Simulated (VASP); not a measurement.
Method: RPBE GGA, VASP's PBE PAW potentials (set 64) (plane waves; VASP).

A VASP calculation is set up with these files.

File KPOINTS:
```
kpoints
0
G
  10 10 10
0 0 0
```

POSCAR:
```
NiSi2
1
    0.0000000000     2.7953556558     2.7953556558
    2.7953556558     0.0000000000     2.7953556558
    2.7953556558     2.7953556558     0.0000000000
Si Ni
2 1
Direct
  0.2500000000   0.2500000000   0.2500000000
  0.7500000000   0.7500000000   0.7500000000
  0.0000000000   0.0000000000   0.0000000000
```

INCAR:
```
SYSTEM = NiSi2
PREC = Accurate
ENCUT = 520
EDIFF = 1E-7
NELM = 100
ALGO = Normal
LREAL = .FALSE.
LASPH = .TRUE.
ISMEAR = 1
SIGMA = 0.1
GGA = RP
LMAXMIX = 4
LWAVE = .FALSE.
LCHARG = .FALSE.
ISIF = 2
```

POTCAR, in this order: Si Ni (PBE.64 set). Program: vasp_std.

The resulting files:

**OUTCAR**
```
 ion  position               nearest neighbor table
   1  0.250  0.250  0.250-   3 2.42   3 2.42   3 2.42   3 2.42   2 2.80   2 2.80   2 2.80   2 2.80
                             2 2.80   2 2.80
   2  0.750  0.750  0.750-   3 2.42   3 2.42   3 2.42   3 2.42   1 2.80   1 2.80   1 2.80   1 2.80
                             1 2.80   1 2.80
   3  0.000  0.000  0.000-   2 2.42   2 2.42   2 2.42   1 2.42   2 2.42   1 2.42   1 2.42   1 2.42
  LATTYP: Found a face centered cubic cell.
 ALAT       =     5.5907113116
 Subroutine PRICEL returns:
 Original cell was already a primitive cell.
 Subroutine GETGRP returns: Found 48 space group operations
The static configuration has the point symmetry O_h .
The dynamic configuration has the point symmetry O_h .
 Subroutine INISYM returns: Found 48 space group operations
 Subroutine IBZKPT returns following result:
 Found     47 irreducible k-points:

 Following reciprocal coordinates:
            Coordinates               Weight
  0.000000  0.000000  0.000000      1.000000
  0.100000  0.000000  0.000000      8.000000
  0.200000  0.000000  0.000000      8.000000
  0.300000  0.000000  0.000000      8.000000
  0.400000  0.000000  0.000000      8.000000
  0.500000  0.000000  0.000000      4.000000
  0.100000  0.100000  0.000000      6.000000
  0.200000  0.100000  0.000000     24.000000
  0.300000  0.100000  0.000000     24.000000
  0.400000  0.100000  0.000000     24.000000
  0.500000  0.100000  0.000000     24.000000
 -0.400000  0.100000  0.000000     24.000000
 -0.300000  0.100000  0.000000     24.000000
 -0.200000  0.100000  0.000000     24.000000
 -0.100000  0.100000  0.000000     12.000000
  0.200000  0.200000  0.000000      6.000000
  0.300000  0.200000  0.000000     24.000000
  0.400000  0.200000  0.000000     24.000000
  0.500000  0.200000  0.000000     24.000000
 -0.400000  0.200000  0.000000     24.000000
 -0.300000  0.200000  0.000000     24.000000
...
```

File OSZICAR:
```
       N       E                     dE             d eps       ncg     rms          rms(c)
DAV:   1     0.674689431478E+02    0.67469E+02   -0.78169E+03  1222   0.138E+03
DAV:   2    -0.139818977276E+02   -0.81451E+02   -0.76710E+02  1257   0.242E+02
DAV:   3    -0.178774823122E+02   -0.38956E+01   -0.38024E+01  1584   0.588E+01
DAV:   4    -0.179527282182E+02   -0.75246E-01   -0.74990E-01  1455   0.776E+00
DAV:   5    -0.179547692476E+02   -0.20410E-02   -0.20405E-02  1566   0.138E+00    0.156E+01
DAV:   6    -0.234866408334E+02   -0.55319E+01   -0.54315E+01  1316   0.180E+02    0.266E+01
DAV:   7    -0.163279089102E+02    0.71587E+01   -0.15815E+01  1457   0.112E+02    0.474E+00
DAV:   8    -0.161804262104E+02    0.14748E+00   -0.24971E+00  1773   0.281E+01    0.264E+00
DAV:   9    -0.161513124309E+02    0.29114E-01   -0.32646E-01  1497   0.110E+01    0.769E-01
DAV:  10    -0.161477832113E+02    0.35292E-02   -0.16242E-02  1608   0.293E+00    0.298E-01
DAV:  11    -0.161484421416E+02   -0.65893E-03   -0.23550E-03  1322   0.370E-01    0.353E-02
DAV:  12    -0.161485136949E+02   -0.71553E-04   -0.72213E-05  1555   0.103E-01    0.254E-02
DAV:  13    -0.161485430742E+02   -0.29379E-04   -0.92281E-05  1332   0.120E-01    0.118E-02
DAV:  14    -0.161485439525E+02   -0.87830E-06   -0.34022E-06  1592   0.163E-02    0.663E-03
DAV:  15    -0.161485441404E+02   -0.18784E-06   -0.14100E-06  1676   0.281E-02    0.540E-04
DAV:  16    -0.161485442942E+02   -0.15383E-06   -0.11823E-07   972   0.275E-03    0.396E-04
DAV:  17    -0.161485442793E+02    0.14948E-07   -0.63252E-09   816   0.148E-03
   1 F= -.16148544E+02 E0= -.16148439E+02  d E =-.315330E-03
```

File OUTCAR:
```
------------------------ aborting loop because EDIFF is reached ----------------------------------------
  FORCE on cell =-STRESS in cart. coord.  units (eV):
  Direction    XX          YY          ZZ          XY          YZ          ZX
  --------------------------------------------------------------------------------------
  Total       -2.0198021     -2.0198021     -2.0198021     -0.0000000     -0.0000000      0.0000000
  in kB      -74.0761130    -74.0761130    -74.0761130     -0.0000000     -0.0000000      0.0000000
  external PRESSURE =     -74.0761130 kB  Pullay stress =       0.0000000 kB
  volume of cell :       43.69
      direct lattice vectors                 reciprocal lattice vectors
     0.000000000  2.795355656  2.795355656    -0.178868116  0.178868116  0.178868116
     2.795355656  0.000000000  2.795355656     0.178868116 -0.178868116  0.178868116
     2.795355656  2.795355656  0.000000000     0.178868116  0.178868116 -0.178868116
 POSITION                                       TOTAL-FORCE (eV/Angst)
 -----------------------------------------------------------------------------------
      1.39768      1.39768      1.39768         0.000000      0.000000      0.000000
      4.19303      4.19303      4.19303        -0.000000     -0.000000     -0.000000
      0.00000      0.00000      0.00000        -0.000000     -0.000000     -0.000000
 -----------------------------------------------------------------------------------
    total drift:                                0.000000     -0.000000     -0.000000
  FREE ENERGIE OF THE ION-ELECTRON SYSTEM (eV)
  ---------------------------------------------------
  free  energy   TOTEN  =       -16.1485442793 eV

  energy  without entropy=      -16.1482289493  energy(sigma->0) =      -16.14843917
```
(Selected blocks of OUTCAR.)

### OUTCAR
```
 val. band max:        8.9876835003   @ k =  -0.4000   0.5000   0.1000

 cond. band min:       9.0221053230   @ k =   0.5000   0.4000   0.1000


 Fermi energy:         9.0015622552

 k-point     1 :       0.0000    0.0000    0.0000
  band No.  band energies     occupation
      1      -3.8036      2.00000
      2       4.5396      2.00000
      3       4.5396      2.00000
      4       4.5396      2.00000
      5       6.1166      2.00000
      6       6.1166      2.00000
      7       8.1521      2.00000
      8      10.6803     -0.00000
      9      10.6803     -0.00000
     10      10.6803     -0.00000
     11      11.5341      0.00000
     12      11.5341      0.00000
     13      11.5341      0.00000

 k-point     2 :       0.1000    0.0000    0.0000
  band No.  band energies     occupation
      1      -3.6664      2.00000
      2       4.1923      2.00000
      3       4.5828      2.00000
      4       4.5828      2.00000
      5       6.0929      2.00000
      6       6.0929      2.00000
      7       8.1746      2.00000
      8       9.6495     -0.00000
      9      10.1917     -0.00000
     10      10.1917     -0.00000
     11      11.9307      0.00000
     12      11.9307      0.00000
     13      12.6422      0.00000

 k-point     3 :       0.2000    0.0000    0.0000
  band No.  band energies     occupation
      1      -3.2579      2.00000
      2       3.3060      2.00000
      3       4.6975      2.00000
      4       4.6975      2.00000
      5       6.0502      2.00000
      6       6.0502      2.00000
      7       7.4585      2.00000
      8       9.4776     -0.00000
      9       9.4776     -0.00000
     10       9.5482     -0.00000
     11      11.7296      0.00000
     12      11.7296      0.00000
     13      12.6137      0.00000

 k-point     4 :       0.3000    0.0000    0.0000
  band No.  band energies     occupation
      1      -2.5892      2.00000
      2       2.1037      2.00000
      3       4.8341      2.00000
...
```

The compound is NiSi2 in the fluorite structure. This cell is one point of a volume scan, at 1.06 of the reference volume. The run is not spin-polarised, so no magnetic state was tried. The result is a metal: the "val. band max" and "cond. band min" lines only give the levels of the k-mesh nearest the Fermi energy, and the space between them is no band gap.
